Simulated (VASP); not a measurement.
Output of a VASP run:

### OSZICAR
```
       N       E                     dE             d eps       ncg     rms          rms(c)
DAV:   1     0.547960073392E+01    0.54796E+01   -0.38609E+03  1360   0.864E+02
DAV:   2    -0.178134786197E+02   -0.23293E+02   -0.21437E+02  1840   0.121E+02
DAV:   3    -0.181141717297E+02   -0.30069E+00   -0.30105E+00  1696   0.164E+01
DAV:   4    -0.181150290958E+02   -0.85737E-03   -0.81599E-03  1992   0.746E-01
DAV:   5    -0.181150300239E+02   -0.92806E-06   -0.92750E-06  1800   0.182E-02    0.563E+00
DAV:   6    -0.167987647378E+02    0.13163E+01   -0.29055E+00  1448   0.985E+00    0.265E+00
DAV:   7    -0.166068853819E+02    0.19188E+00   -0.97445E-01  1680   0.573E+00    0.900E-01
DAV:   8    -0.166050233244E+02    0.18621E-02   -0.17405E-02  1392   0.140E+00    0.211E-01
DAV:   9    -0.166047256109E+02    0.29771E-03   -0.21768E-03  1640   0.288E-01    0.741E-02
DAV:  10    -0.166047282257E+02   -0.26148E-05   -0.44543E-05  1752   0.642E-02    0.274E-02
DAV:  11    -0.166047292366E+02   -0.10109E-05   -0.33833E-06  1736   0.169E-02    0.451E-03
DAV:  12    -0.166047291373E+02    0.99340E-07   -0.79261E-08   992   0.236E-03
   1 F= -.16604729E+02 E0= -.16604494E+02  d E =-.166047E+02
       N       E                     dE             d eps       ncg     rms          rms(c)
DAV:   1    -0.166079366443E+02   -0.32074E-02   -0.80104E-02  1856   0.256E+00    0.182E-01
DAV:   2    -0.166063769430E+02    0.15597E-02   -0.37462E-03  1568   0.428E-01    0.904E-02
DAV:   3    -0.166060620376E+02    0.31491E-03   -0.15242E-03  1648   0.238E-01    0.263E-02
DAV:   4    -0.166060528659E+02    0.91717E-05   -0.40037E-05  1448   0.566E-02    0.102E-02
DAV:   5    -0.166060517185E+02    0.11474E-05   -0.28647E-06  1640   0.122E-02    0.295E-03
DAV:   6    -0.166060516407E+02    0.77756E-07   -0.33126E-07   792   0.422E-03
   2 F= -.16606052E+02 E0= -.16605928E+02  d E =-.132250E-02
       N       E                     dE             d eps       ncg     rms          rms(c)
DAV:   1    -0.166070681764E+02   -0.10165E-02   -0.11482E-02  1832   0.964E-01    0.692E-02
DAV:   2    -0.166068445932E+02    0.22358E-03   -0.54402E-04  1600   0.163E-01    0.344E-02
DAV:   3    -0.166068018979E+02    0.42695E-04   -0.21636E-04  1640   0.896E-02    0.101E-02
DAV:   4    -0.166068015448E+02    0.35305E-06   -0.58605E-06  1440   0.215E-02
   3 F= -.16606802E+02 E0= -.16606585E+02  d E =-.207241E-02
       N       E                     dE             d eps       ncg     rms          rms(c)
DAV:   1    -0.166069306825E+02   -0.12878E-03   -0.22438E-03  1568   0.516E-01    0.334E-02
DAV:   2    -0.166069008017E+02    0.29881E-04   -0.74349E-05  1648   0.610E-02    0.180E-02
DAV:   3    -0.166068959095E+02    0.48922E-05   -0.26002E-05  1616   0.328E-02    0.450E-03
DAV:   4    -0.166068959446E+02   -0.35158E-07   -0.88225E-07   880   0.741E-03
   4 F= -.16606896E+02 E0= -.16606685E+02  d E =-.943998E-04
```

### OUTCAR
```
------------------------ aborting loop because EDIFF is reached ----------------------------------------
  FORCE on cell =-STRESS in cart. coord.  units (eV):
  Direction    XX          YY          ZZ          XY          YZ          ZX
  --------------------------------------------------------------------------------------
  Total        0.0126691      0.0126691      0.0138594      0.0000000      0.0000000      0.0000000
  in kB        0.7774794      0.7774791      0.8505267      0.0000000      0.0000000      0.0000000
  external PRESSURE =       0.8018284 kB  Pullay stress =       0.0000000 kB
  volume of cell :       26.11
      direct lattice vectors                 reciprocal lattice vectors
     1.509329742 -2.614235329  0.000000000     0.331272873 -0.191260517 -0.000000000
     1.509329742  2.614235329 -0.000000000     0.331272873  0.191260517 -0.000000000
     0.000000000  0.000000000  3.308325569     0.000000000  0.000000000  0.302267712
 POSITION                                       TOTAL-FORCE (eV/Angst)
 -----------------------------------------------------------------------------------
      1.50933     -2.61424      0.00000        -0.000000     -0.000000      0.000000
      1.50933      0.87141      1.65416         0.000000     -0.000000      0.000000
      1.50933     -0.87141      1.65416        -0.000000      0.000000      0.000000
 -----------------------------------------------------------------------------------
    total drift:                                0.000000     -0.000000      0.000000
  FREE ENERGIE OF THE ION-ELECTRON SYSTEM (eV)
  ---------------------------------------------------
  free  energy   TOTEN  =       -16.6068959446 eV

  energy  without entropy=      -16.6062641243  energy(sigma->0) =      -16.60668534

 reached required accuracy - stopping structural energy minimisation
```
(Selected blocks of OUTCAR.)

File POSCAR:
```
AlB2
1
    1.5055595168    -2.6077051110    -0.0000000000
    1.5055595168     2.6077051110     0.0000000000
    0.0000000000    -0.0000000000     3.3285440344
Al B
1 2
Direct
  0.0000000000   0.0000000000   1.0000000000
  0.3333330000   0.6666670000   0.5000000000
  0.6666670000   0.3333330000   0.5000000000
```

Reconstruct the remaining input files.

Several could match; the one computed here: the input of the run itself, revPBE GGA, plane waves, VASP's PBE PAW potentials (set 64).

### KPOINTS
```
K-points
0
G
  11 11 8
0 0 0
```

INCAR:
```
# general
SYSTEM=AlB2
PREC  =Accurate
ENCUT =520   # plane-wave cut-off (eV)
LREAL =.FALSE.
LASPH =.TRUE.

# electronic loop
EDIFF =1E-6
NELM  =100
ALGO  =Normal

# smearing
ISMEAR=1   # Methfessel-Paxton
SIGMA =0.1   # width (eV)

# functional
GGA   =RE   # revPBE

# ions
IBRION=2   # conjugate gradients
NSW   =60
ISIF  =3   # ions, shape and volume
EDIFFG=-0.02   # ionic stop

# output
LWAVE =.FALSE.
LCHARG=.FALSE.
```

POTCAR, in this order: Al B (PBE.64 set). Program: vasp_std.

The compound is AlB2 in the AlB2 type structure. This run relaxes it. Symmetry was kept, so distortions that lower it aren't found. The start is the result of an earlier pass. The electron count is odd and the run is not spin-polarised, which forces a metal.
